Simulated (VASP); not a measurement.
These are PBE GGA, VASP's PBE PAW potentials (set 64) (plane waves; VASP) values and carry that method's errors.

A VASP calculation is set up with these files.

INCAR:
```
SYSTEM=SnTe
PREC=Accurate; ENCUT=400; LREAL=.FALSE.
LASPH=.TRUE.
EDIFF=1E-6; NELM=100; ALGO=Normal
LMAXMIX=4
ISMEAR=0; SIGMA=0.05
GGA=PE
IBRION=2; NSW=40; ISIF=2
EDIFFG=-0.01
LWAVE=.FALSE.; LCHARG=.FALSE.
```

**POSCAR**
```
SnTe
1
    0.0000000000     3.2232000000     3.2232000000
    3.2232000000     0.0000000000     3.2232000000
    3.2232000000     3.2232000000     0.0000000000
Sn Te
1 1
Direct
 -0.0108587739   0.0108587739   0.0263713080
  0.5000000000   0.5000000000   0.5000000000
```

KPOINTS:
```
Regular mesh
0
G
6 6 6
0 0 0
```

POTCAR, in this order: Sn_d Te (PBE.64 set). Program: vasp_std.

Q: What will the output report for the number of irreducible k-points (NKPTS), number of bands (NBANDS), largest plane-wave count, number of space-group operations, FFT grid (NGX, NGY, NGZ)?

A: 
- number of irreducible k-points (NKPTS) = 68
- number of bands (NBANDS) = 14
- largest plane-wave count = 1243
- number of space-group operations = 2
- FFT grid (NGX, NGY, NGZ) = 30 × 30 × 30

The compound is SnTe in the rock salt structure, which distorts at low temperature. In the starting cell atoms are displaced from their ideal sites. This run relaxes the ions in a fixed cell. Symmetry was kept, so distortions that lower it aren't found.
